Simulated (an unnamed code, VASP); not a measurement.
# Cross-check of BiN between VASP and the unnamed code

One calculation is typed for both programs; each brings its own data sets. How far apart do they land? The cell is taken from a series of runs on this material, whose earlier steps may have relaxed, scaled, displaced or heated it; both programs get it as it stands.

Method: plane waves, with VASP 6.6.1 beside it; PBEsol, in the unnamed code.

## 1. The structure

It takes space group Fm-3m (No. 225, cubic). Conventional cell: a = 5.343 Å, b = 5.343 Å, c = 5.343 Å, α = 90.00°, β = 90.00°, γ = 90.00°. Nearest to Bi lie 6 N at 2.67 Å. Nearest to N lie 6 Bi at 2.67 Å. Farther neighbours and most contacts between anions are not listed.

## 2. The unnamed code: relaxation of cell and atoms, PBEsol

The unnamed code runs on its PAW soft_1 files.

The relaxed volume is the usual yardstick between codes: in a stiff, nearly cubic crystal its relative difference is about their pressure difference at one cell divided by the bulk modulus.

Contents of input.yaml:

```yaml
crystal:
  lattice:
    - [0.0, 2.6715, 2.6715]
    - [2.6715, 0.0, 2.6715]
    - [2.6715, 2.6715, 0.0]
  atoms:
    - { symbol: Bi, position: [0.5, 0.5, 0.5] }
    - { symbol: "N", position: [0.0, 0.0, 0.0] }
kpoints:
  mp_grid: { grid: [9, 9, 9] }
scf:
  occupations: { method: fermi_dirac, width: 0.05 }
hamiltonian:
  xc: pbesol
  pseudopotentials: { kind: paw, paw: { folder: soft_1 }, xc_functional: pbe }
relax:
  f_tol: 0.015
  max_steps: 70
  cell: {}
output:
  forces: true
  stress: true
```

Launch:

```
$ dft run input.yaml --threads 4 --pin off --max-ram 8192MiB --backend cpu --events-out ev --progress --plain --runs-dir out
```

Numbers of over 12 decimals in the logs are rounded to 6 here.

The program printed:

```text
Engine: dft, aarch64-unknown-linux-gnu
Pseudopotentials: kind: paw
Pseudopotential: Bi, paw, valence charge 15, recommended cutoff 420 eV (normal), soft_1/Bi.paw
Pseudopotential: N, paw, valence charge 5, recommended cutoff 420 eV (normal), soft_1/N.paw
Functional definition: PBEsol
  exchange = pbesol_x
  correlation = pbesol_c
Crystal: 2 atoms, lattice volume = 38.133 Å³
Basis set: ecut = 420 eV, 725 PW (Γ), exchange–correlation on 54×54×54 points (8 copies of the dense FFT grid, shifted against one another)
Bands: 14, of which v1, the nominal top of the filled ones, is band 10 counted from 1 (9 counted from 0)
Symmetry: 48 space group operations
Space group: Fm-3m (ITA 225), of the structure as read, at distance tolerance 3.4e-5 Å
k-points: 35 of 729
Non-local potential: Bi, projectors of the file, l = 0: 2, l = 1: 2, l = 2: 2, l = 3: 1
Non-local potential: N, projectors of the file, l = 0: 2, l = 1: 2, l = 2: 1
PAW form: soft (Blöchl's): semilocal exchange-correlation on the pseudo side does not see the compensation charge
PAW frozen core: Bi, regenerated for the run's functional, and the local potential with it (the file was generated under x = pbe(κ = 0.804, μ = 0.219515), c = pbe(β = 0.066725))
PAW frozen core: N, regenerated for the run's functional, and the local potential with it (the file was generated under x = pbe(κ = 0.804, μ = 0.219515), c = pbe(β = 0.066725))
PAW one-centre angular grid: Bi, 590 points (default); XC on 64 Gauss nodes
PAW one-centre angular grid: N, 110 points (default); XC on 64 Gauss nodes
Initial density: superposition of atomic densities (chi_scale 0.1, normalization cell, long waves kept (reshape's long-wave potential 0.00 eV rms))
Initial wavefunctions: pseudopotential atomic-orbital guess
Functional: x = pbesol(κ = 0.804, μ = 0.123457), c = pbesol(β = 0.046)
SCF iter   1: F=—  HF=-12621.552124 eV  |F-HF|=—  |Δ(HF+E_count)|=         —  Δρ=4.29e-2  dr2=1.20e0  ethr=3.10e-3  ⟨swp⟩=5.9  Hψ=2735  notcnv=0
preconditioner: auto → none  [insulator: Δε(μ)=0.656 eV  Ē_g=18.905 eV  σ=0.050 eV  W_gap=1.00  n_scr=14 (ndim 8)  ℏωp=26.9 eV  f_vac=0.000  D(μ)=0.00/eV (n_scr^D=0)  ε∞_Penn≈3.0]
SCF iter   2: F=—  HF=-12621.392198 eV  |F-HF|=—  |Δ(HF+E_count)|=   1.60e-1  Δρ=2.09e-2  dr2=2.87e-1  ethr=3.10e-3  ⟨swp⟩=1.1  Hψ=778  notcnv=0
SCF iter   3: F=—  HF=-12621.343616 eV  |F-HF|=—  |Δ(HF+E_count)|=   4.86e-2  Δρ=2.23e-3  dr2=1.12e-3  ethr=1.44e-3  ⟨swp⟩=2.0  Hψ=629  notcnv=0
SCF iter   4: F=—  HF=-12621.343727 eV  |F-HF|=—  |Δ(HF+E_count)|=   1.12e-4  Δρ=5.83e-4  dr2=5.63e-5  ethr=5.62e-6  ⟨swp⟩=2.0  Hψ=957  notcnv=0
SCF iter   5: F=—  HF=-12621.343841 eV  |F-HF|=—  |Δ(HF+E_count)|=   1.14e-4  Δρ=8.59e-5  dr2=3.24e-6  ethr=2.82e-7  ⟨swp⟩=2.1  Hψ=661  notcnv=0
SCF iter   6: F=-12621.343841 eV  HF=-12621.343841 eV  |F-HF|=3.52e-8  |Δ(HF+E_count)|=   5.58e-7  Δρ=1.02e-5  dr2=4.52e-8  ethr=5.00e-10  ⟨swp⟩=3.1  Hψ=2007  notcnv=0
SCF 1 converged in 6 iterations: F = -12621.343841 eV  dr2 = 4.52e-8
  greatest PAW one-centre occupation: 0.990 electrons in one spin orbital (limit 2), on the Bi atom at site 0 (counted from 0), in its partial waves of l = 2
relax step   1: F+E_penalty+E_count = -12621.34384141 eV  Δ(F+E_penalty+E_count) = +0.000e0 eV  max|allowed force component| = 6.258e-29 eV/Å  Δτ_max = 0.0000 Å  P = -14.576 GPa  Ω = 38.133 Å³  (6 SCF iters, dr2 threshold 1.00e-7 eV, accepted)
[...]
relax step   5: F+E_penalty+E_count = -12621.62019035 eV  Δ(F+E_penalty+E_count) = +2.460e-3 eV  max|allowed force component| = 8.835e-29 eV/Å  Δτ_max = 0.0000 Å  P = -0.174 GPa  Ω = 32.882 Å³  stress off target by 1.74e-1 GPa  SCF on the basis re-selected at this cell (its energy is not comparable with the rows above)  (6 SCF iters)
[...]
relax step   6: F+E_penalty+E_count = -12621.62025636 eV  Δ(F+E_penalty+E_count) = -6.600e-5 eV  max|allowed force component| = 1.509e-29 eV/Å  Δτ_max = 0.0000 Å  P = +0.002 GPa  Ω = 32.840 Å³  energy of the carried Pulay correction = +4.338e-5 eV  (6 SCF iters, dr2 threshold 7.60e-8 eV, accepted)
[...]
relax step   7: F+E_penalty+E_count = -12621.62024256 eV  Δ(F+E_penalty+E_count) = +1.379e-5 eV  max|allowed force component| = 7.396e-30 eV/Å  Δτ_max = 0.0000 Å  P = +0.000 GPa  Ω = 32.840 Å³  stress off target by 1.09e-4 GPa  SCF on the basis re-selected at this cell (its energy is not comparable with the rows above)  (7 SCF iters)
basis re-selected at this cell: Δ(F+E_penalty+E_count) = +1.379e-5 eV, ΔP = -0.002 GPa vs the last step (what re-selecting the basis moved, of the pressure what is left beyond the Pulay correction that the steps carried, after the strain that the cell walked since its last selection, with what the two solves' SCF thresholds leave and, on support functions, any second-order correction that the steps lacked; it is no m [...]
SCF converged after 7 iterations
Free energy (F): -12621.620243 eV
Harris-Foulkes:  -12621.620243 eV  (|F-HF|=9.09e-12)
Internal energy: -12621.619136 eV  (E = F + TS)
E sigma→0 (E₀):  -12621.619690 eV
Entropy (-TS):   -0.001106 eV (-0.553 meV/atom)
Fermi energy:    13.541917 eV
--- Per-component energies (eV) ---
  E_band       = -27.774010
  E_kinetic    = 376.441114
  E_local      = -1168.633618  (includes V_loc(G=0)·N_el)
  E_nonlocal   = 447.673711
  E_hartree    = 417.296154
  E_xc         = -210.403026
  E_vxc        = -207.051060  (∫ρ·V_xc dr)
  E_paw        = -10629.167890  (= ΣΔE_a)
  E_vpaw       = -310.797443  (= ΣTr[D̂ρ^β])
  E_aug_tail   = 0.000978  (compensation charges beyond the density's cutoff)
  E_ewald      = -1854.944453
  E_core_change = 0.117893  (= ΣΔE_core)
  E_smearing   = -0.001106  (= −TS)
  E_closure    = -0.000000  (closes the sum)
  Σ components = -12621.620243   (vs F -12621.620243, Δ=0.00e0)
--- Forces (eV/Å), atoms counted from 1 ---
  atom   1  Bi     0.00000000     0.00000000    -0.00000000
  atom   2  N     -0.00000000     0.00000000     0.00000000
  max |Σ_I F_I| component: 1.47e-29 eV/Å
--- Stress (GPa, compression-positive) ---
        0.000109      -0.000000      -0.000000
       -0.000000       0.000109      -0.000000
       -0.000000      -0.000000       0.000109
  P = ⅓ Tr σ = 0.0001 GPa (0.001 kbar)
--- Relaxed structure (5 steps of the walk, 5 accepted, 2 SCFs on fresh bases) ---
  F+E_penalty+E_count = -12621.62024256 eV   max|allowed force component| = 7.396e-30 eV/Å   (the final SCF, on the basis selected at the relaxed cell)
  cell:  # Å, volume = 32.8400 Å³
    - [0, 2.541702, 2.541702]
    - [2.541702, 0, 2.541702]
    - [2.541702, 2.541702, 0]
  atoms:
    - { symbol: Bi, position: [0.5, 0.5, 0.5] }
    - { symbol: N, position: [0, 0, 0] }
```

It took 2.7 s on 4 threads of Arm Neoverse V1, shared host; peak memory 0.31 GiB.

The column dr2 measures how far the density is from self-consistency, as an energy; F and HF (Harris–Foulkes) agree once it is small.

## 3. VASP: relaxation of cell and atoms, PBEsol

The same cell, functional, mesh and smearing now go to VASP, with its own data sets.

Lines of VASP's logs that name or quote its potential files are left out.

Contents of INCAR:

```
ALGO = Normal ; EDIFF = 1E-7
EDIFFG = -0.015 ; ENCUT = 600
GGA = PS ; IBRION = 2
ISIF = 3 ; ISMEAR = -1
LASPH = True ; LCHARG = False
LREAL = False ; LWAVE = False
NELM = 60 ; NSW = 90
PREC = Accurate ; SIGMA = 0.05
```

Contents of POSCAR:

```
BiN
1.0
    0.0000000000      2.6715000000      2.6715000000
    2.6715000000      0.0000000000      2.6715000000
    2.6715000000      2.6715000000      0.0000000000
Bi N
1 1
Direct
    0.5000000000      0.5000000000      0.5000000000
    0.0000000000      0.0000000000      0.0000000000
```

Contents of KPOINTS:

```
k-points
0
Gamma
  9 9 9
```

PAW data sets: Bi_d and N (PBE family, release 64).

Launch:

```
$ mpirun -np 1 vasp_std > vasp.out
```

The program printed:

```text
[banner, memory and clock lines left out]
POSCAR found type information on POSCAR BiN
 POSCAR found :  2 types and       2 ions
|                                                                             |
|                                                                             |
|     You enforced a specific xc type in the INCAR file but a different       |
|     [... a line on the potential file left out ...]
|     I HOPE YOU KNOW WHAT YOU ARE DOING!                                     |
|                                                                             |

 LDA part: xc-table for (Slater+PW92), standard interpolation
 POSCAR, INCAR and KPOINTS ok, starting setup
 FFT: planning ... GRIDC
 FFT: planning ... GRID_SOFT
 FFT: planning ... GRID
 WAVECAR not read
 entering main loop
N       E                     dE             d eps       ncg     rms          rms(c)
DAV:   1     0.160859790118E+03    0.16086E+03   -0.11826E+04   980   0.193E+03
DAV:   2     0.122518962668E+01   -0.15963E+03   -0.15675E+03  1046   0.425E+02
DAV:   3    -0.128022287085E+02   -0.14027E+02   -0.13471E+02  1214   0.117E+02
DAV:   4    -0.131740629868E+02   -0.37183E+00   -0.37163E+00  1122   0.212E+01
DAV:   5    -0.131828666346E+02   -0.88036E-02   -0.88035E-02  1280   0.317E+00    0.768E+00
DAV:   6    -0.118414445207E+02    0.13414E+01   -0.21079E+01  1396   0.258E+01    0.551E+00
DAV:   7    -0.113378425359E+02    0.50360E+00   -0.34693E+00  1168   0.954E+00    0.159E+00
DAV:   8    -0.113638803341E+02   -0.26038E-01   -0.48544E-01   992   0.581E+00    0.193E+00
DAV:   9    -0.113215364068E+02    0.42344E-01   -0.74035E-02   998   0.240E+00    0.226E-01
DAV:  10    -0.113221100121E+02   -0.57361E-03   -0.69442E-03  1034   0.529E-01    0.180E-01
DAV:  11    -0.113216721097E+02    0.43790E-03   -0.25545E-03  1004   0.318E-01    0.494E-02
DAV:  12    -0.113216492550E+02    0.22855E-04   -0.98836E-05  1046   0.895E-02    0.439E-03
DAV:  13    -0.113216496138E+02   -0.35875E-06   -0.26459E-06  1110   0.178E-02    0.243E-03
DAV:  14    -0.113216495811E+02    0.32695E-07   -0.73465E-07   938   0.523E-03
   1 F= -.11321650E+02 E0= -.11320910E+02  d E =-.113216E+02
[...]
2 F= -.11398138E+02 E0= -.11397608E+02  d E =-.764889E-01
[...]
3 F= -.11599453E+02 E0= -.11598892E+02  d E =-.277804E+00
       N       E                     dE             d eps       ncg     rms          rms(c)
DAV:   1    -0.116012473775E+02   -0.17942E-02   -0.48327E-02  1184   0.402E+00    0.240E-01
DAV:   2    -0.115997939226E+02    0.14535E-02   -0.34740E-03  1178   0.975E-01    0.863E-02
DAV:   3    -0.115995361949E+02    0.25773E-03   -0.91818E-04  1360   0.549E-01    0.276E-02
DAV:   4    -0.115995210868E+02    0.15108E-04   -0.12682E-04  1240   0.144E-01    0.742E-03
DAV:   5    -0.115995259975E+02   -0.49107E-05   -0.13167E-05   992   0.293E-02    0.241E-03
DAV:   6    -0.115995262003E+02   -0.20280E-06   -0.69328E-07  1344   0.140E-02    0.155E-03
DAV:   7    -0.115995259345E+02    0.26586E-06   -0.23238E-07   960   0.474E-03    0.289E-04
DAV:   8    -0.115995259088E+02    0.25692E-07   -0.63169E-09   490   0.109E-03
   4 F= -.11599526E+02 E0= -.11598968E+02  d E =-.277876E+00
[... lines that VASP prints between these steps are left out, but for these:]
 ZBRENT: interpolating
 reached required accuracy - stopping structural energy minimisation
```

Hardware: 1 MPI rank of an x86-64 processor (model not recorded), shared host.

OUTCAR, selected parts (step 3):

```text
 ion  position               nearest neighbor table
   1  0.500  0.500  0.500-   2 2.67   2 2.67   2 2.67   2 2.67   2 2.67   2 2.67
   2  0.000  0.000  0.000-   1 2.67   1 2.67   1 2.67   1 2.67   1 2.67   1 2.67

----------------------------------------------------------------------------------------

  volume of cell :      38.1325

  direct lattice vectors                    reciprocal lattice vectors
     0.000000000  2.671500000  2.671500000    -0.187160771  0.187160771  0.187160771
     2.671500000  0.000000000  2.671500000     0.187160771 -0.187160771  0.187160771
     2.671500000  2.671500000  0.000000000     0.187160771  0.187160771 -0.187160771

 Following reciprocal coordinates:
            Coordinates               Weight
  0.000000  0.000000  0.000000      1.000000
  0.111111  0.000000  0.000000      8.000000
  0.222222  0.000000  0.000000      8.000000
  0.333333  0.000000  0.000000      8.000000
  0.444444  0.000000  0.000000      8.000000
  0.111111  0.111111  0.000000      6.000000
  0.222222  0.111111  0.000000     24.000000
  0.333333  0.111111  0.000000     24.000000
  0.444444  0.111111  0.000000     24.000000
 -0.444444  0.111111  0.000000     24.000000
 -0.333333  0.111111  0.000000     24.000000
 -0.222222  0.111111  0.000000     24.000000
 -0.111111  0.111111  0.000000     12.000000
  0.222222  0.222222  0.000000      6.000000
  0.333333  0.222222  0.000000     24.000000
  0.444444  0.222222  0.000000     24.000000
 -0.444444  0.222222  0.000000     24.000000
 -0.333333  0.222222  0.000000     24.000000
 -0.222222  0.222222  0.000000     12.000000
  0.333333  0.333333  0.000000      6.000000
  0.444444  0.333333  0.000000     24.000000
 -0.444444  0.333333  0.000000     24.000000
 -0.333333  0.333333  0.000000     12.000000
  0.444444  0.444444  0.000000      6.000000
 [... further k-points ...]
   k-points           NKPTS =     35   k-points in BZ     NKDIM =     35   number of bands    NBANDS=     14
   number of dos      NEDOS =    301   number of ions     NIONS =      2
[...]
1     -13.9080      2.00000
      2     -13.9051      2.00000
      3     -13.8934      2.00000
      4     -13.8119      2.00000
      5     -13.7961      2.00000
      6      -5.5226      2.00000
      7      -1.4704      2.00000
      8       5.8409      2.00000
      9       7.4321      2.00000
     10       9.0415      1.94744
     11       9.4068      0.04854
     12      12.0004      0.00000
     13      12.9916      0.00000
     14      18.3005      0.00000

 k-point    12 :      -0.2222    0.1111    0.0000
  band No.  band energies     occupation
      1     -13.9111      2.00000
      2     -13.8959      2.00000
      3     -13.8868      2.00000
      4     -13.8413      2.00000
      5     -13.8081      2.00000
      6      -6.4359      2.00000
      7      -0.1875      2.00000
      8       5.9385      2.00000
      9       7.4221      2.00000
     10       8.4694      2.00000
     11      10.7460      0.00000
     12      12.7065      0.00000
     13      13.4835      0.00000
     14      17.9067      0.00000

 k-point    13 :      -0.1111    0.1111    0.0000
  band No.  band energies     occupation
      1     -13.9161      2.00000
      2     -13.8987      2.00000
      3     -13.8963      2.00000
      4     -13.8424      2.00000
      5     -13.8205      2.00000
      6      -7.0917      2.00000
      7       0.8907      2.00000
      8       6.3156      2.00000
      9       7.1739      2.00000
     10       7.7310      2.00000
     11      12.5577      0.00000
     12      13.8637      0.00000
     13      14.1925      0.00000
     14      17.5174      0.00000

 k-point    14 :       0.2222    0.2222    0.0000
  band No.  band energies     occupation
      1     -13.9433      2.00000
      2     -13.8901      2.00000
      3     -13.8593      2.00000
      4     -13.8593      2.00000
      5     -13.8029      2.00000
      6      -6.5995      2.00000
      7       0.5543      2.00000
      8       6.0070      2.00000
      9       6.0070      2.00000
     10       7.9302      2.00000
     11      11.2349      0.00000
     12      14.6670      0.00000
     13      14.6670      0.00000
     14      14.9818      0.00000

 [... further k-points ...]

------------------------ aborting loop because EDIFF is reached ----------------------------------------

  FORCE on cell =-STRESS in cart. coord.  units (eV):
  Direction    XX          YY          ZZ          XY          YZ          ZX
  --------------------------------------------------------------------------------------
  augment   132.27269   132.27269   132.27269     0.00000     0.00000     0.00000
  -------------------------------------------------------------------------------------
  Total        0.0190665      0.0190665      0.0190665     -0.0000000     -0.0000000     -0.0000000
  in kB        0.9308569      0.9308569      0.9308569     -0.0000000     -0.0000000     -0.0000000
  external PRESSURE =       0.9308569 kB  Pullay stress =       0.0000000 kB

 VOLUME and BASIS-vectors are now :
 -----------------------------------------------------------------------------
  energy-cutoff  :      600.00
  volume of cell :       32.82
      direct lattice vectors                 reciprocal lattice vectors
     0.000000000  2.541108226  2.541108226    -0.196764543  0.196764543  0.196764543
     2.541108226 -0.000000000  2.541108226     0.196764543 -0.196764543  0.196764543
     2.541108226  2.541108226 -0.000000000     0.196764543  0.196764543 -0.196764543

 POSITION                                       TOTAL-FORCE (eV/Angst)
 -----------------------------------------------------------------------------------
      2.54111      2.54111      2.54111        -0.000000      0.000000      0.000000
      0.00000      0.00000      0.00000         0.000000     -0.000000     -0.000000
 -----------------------------------------------------------------------------------
    total drift:                                0.000000     -0.000000      0.000000

  FREE ENERGIE OF THE ION-ELECTRON SYSTEM (eV)
  ---------------------------------------------------
  free  energy   TOTEN  =       -11.5995259088 eV

  energy  without entropy=      -11.5984100199  energy(sigma->0) =      -11.59896796

 reached required accuracy - stopping structural energy minimisation

[... 10 further parts left out ...]
```

CONTCAR:

```
BiN
   1.00000000000000
     0.0000000000000000    2.5411082261303801    2.5411082261303801
     2.5411082261303801   -0.0000000000000000    2.5411082261303801
     2.5411082261303801    2.5411082261303801   -0.0000000000000000
  Bi              N
     1     1
Direct
     0.5000000000000000    0.5000000000000000    0.5000000000000000
     0.0000000000000000    0.0000000000000000    0.0000000000000000
```

## 4. Differences

Known differences besides the potentials themselves: the cutoff is 420 eV in the unnamed code and 600 eV in VASP; the unnamed code makes its cores anew for this functional, VASP keeps those of its PBE data sets; the unnamed code adds a Pulay correction to the stress that steers its cell, VASP none. Total energies have different zeros and are not compared.

The two programs side by side:

| quantity | unnamed code | VASP | difference |
| --- | --- | --- | --- |
| volume (Å³) | 32.84 | 32.82 | +0.07 % |
| edge a after relaxation, in the typed setting (Å) | 3.595 | 3.594 | +0.02 % |

## 5. Outcome

```
difference in volume (relaxation of cell and atoms, PBEsol) : 0.070 %
```

What this shows: The difference in volume is 0.070 % (relaxation of cell and atoms, PBEsol), within the 1.2 % picked in this series as the mark of a large difference, as far as the stopping tolerances let one tell. Such differences can come from data sets, numerical settings and the points named under the comparisons, not from the functional's error against experiment.

[Lines on the potential files, build, host, timing and source positions are cut from VASP's logs without a mark.]

[Logs are printed without paths, hosts, clocks, repeated set-up lines and the standing remarks that a program may print on its own settings, such as how far it seeks lower states.]

[Hosts, paths, dates, database ids (printed as entryN), source tags and the programs' standing remarks are cut or masked in the printed files.]

[VASP runs that did not converge can be left out without a line of their own.]
